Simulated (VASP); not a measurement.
These are LDA (Ceperley-Alder, Perdew-Zunger), VASP's LDA PAW potentials (set 64) (plane waves; VASP) values and carry that method's errors.

Input for VASP

File KPOINTS:
```
Automatic mesh
0
Gamma
6 6 2
0 0 0
```

**POSCAR**
```
MoSe2
3.326040
  1.0000000000   0.0000000000   0.0000000000
 -0.5000000000   0.8660253635   0.0000000000
  0.0000000000   0.0000000000   4.1781999014
Mo Se
2 4
direct
  0.0000000000   0.0000000000   0.2500000000
  0.0000000000   0.0000000000   0.7500000000
  0.3333330000   0.6666670000   0.3689500000
  0.6666670000   0.3333330000   0.6310500000
  0.6666670000   0.3333330000   0.8689500000
  0.3333330000   0.6666670000   0.1310500000
```

INCAR:
```
# general
SYSTEM  = MoSe2
PREC    = Accurate
ENCUT   = 300   # plane-wave cut-off (eV)
LREAL   = .FALSE.   # projection in real space or not
LASPH   = .TRUE.   # aspherical one-centre terms

# electronic loop
EDIFF   = 1E-6   # SCF stop (eV)
NELM    = 100   # most electronic steps
ALGO    = Normal   # blocked Davidson
LMAXMIX = 4

# smearing
ISMEAR  = 0   # Gaussian
SIGMA   = 0.01

# ions
ISIF    = 2   # forces and stress, cell fixed

# output
LWAVE   = .FALSE.
LCHARG  = .FALSE.
```

POTCAR, in this order: Mo_sv Se (LDA.64 set). Program: vasp_std.

What VASP printed:

**OSZICAR**
```
       N       E                     dE             d eps       ncg     rms          rms(c)
DAV:   1     0.297280499093E+03    0.29728E+03   -0.22565E+04  1092   0.101E+03
DAV:   2    -0.291468794884E+02   -0.32643E+03   -0.31893E+03  1102   0.305E+02
DAV:   3    -0.467896483555E+02   -0.17643E+02   -0.17527E+02  1063   0.606E+01
DAV:   4    -0.472521580982E+02   -0.46251E+00   -0.46148E+00  1100   0.889E+00
DAV:   5    -0.472612191343E+02   -0.90610E-02   -0.90548E-02  1102   0.117E+00    0.251E+01
DAV:   6    -0.458805428015E+02    0.13807E+01   -0.17783E+01  1011   0.224E+01    0.741E+00
DAV:   7    -0.454052017385E+02    0.47534E+00   -0.94765E+00   980   0.156E+01    0.671E+00
DAV:   8    -0.450702696697E+02    0.33493E+00   -0.13623E+00  1071   0.627E+00    0.159E+00
DAV:   9    -0.450710626663E+02   -0.79300E-03   -0.14955E-01  1134   0.171E+00    0.777E-01
DAV:  10    -0.450659419045E+02    0.51208E-02   -0.26705E-02  1120   0.953E-01    0.123E-01
DAV:  11    -0.450660259372E+02   -0.84033E-04   -0.10565E-03  1114   0.173E-01    0.429E-02
DAV:  12    -0.450660143630E+02    0.11574E-04   -0.83954E-05  1105   0.507E-02    0.211E-02
DAV:  13    -0.450660127173E+02    0.16456E-05   -0.53134E-05  1099   0.403E-02    0.148E-02
DAV:  14    -0.450660123170E+02    0.40032E-06   -0.57680E-06   920   0.144E-02
   1 F= -.45066012E+02 E0= -.45066012E+02  d E =-.722442E-34
```

OUTCAR:
```
------------------------ aborting loop because EDIFF is reached ----------------------------------------
  FORCE on cell =-STRESS in cart. coord.  units (eV):
  Direction    XX          YY          ZZ          XY          YZ          ZX
  --------------------------------------------------------------------------------------
  Total       -4.7448056     -4.7448051     -3.0633699      0.0000000     -0.0000000      0.0000000
  in kB      -57.0987729    -57.0987676    -36.8644530      0.0000000     -0.0000000      0.0000000
  external PRESSURE =     -50.3539978 kB  Pullay stress =       0.0000000 kB
  volume of cell :      133.14
      direct lattice vectors                 reciprocal lattice vectors
     3.326040000  0.000000000  0.000000000     0.300657839  0.173584893  0.000000000
    -1.663020000  2.880435000  0.000000000     0.000000000  0.347169785  0.000000000
     0.000000000  0.000000000 13.896860000     0.000000000  0.000000000  0.071958701
  FREE ENERGIE OF THE ION-ELECTRON SYSTEM (eV)
  ---------------------------------------------------
  free  energy   TOTEN  =       -45.0660123170 eV

  energy  without entropy=      -45.0660123170  energy(sigma->0) =      -45.06601232
```
(Selected blocks of OUTCAR.)

At this cut-off the stress carries a Pulay error, which pulls relaxed volumes low.

The structure comes from a computed database's MoSe2 entry; how it stands against other phases isn't given here. The cell was not relaxed at this level.
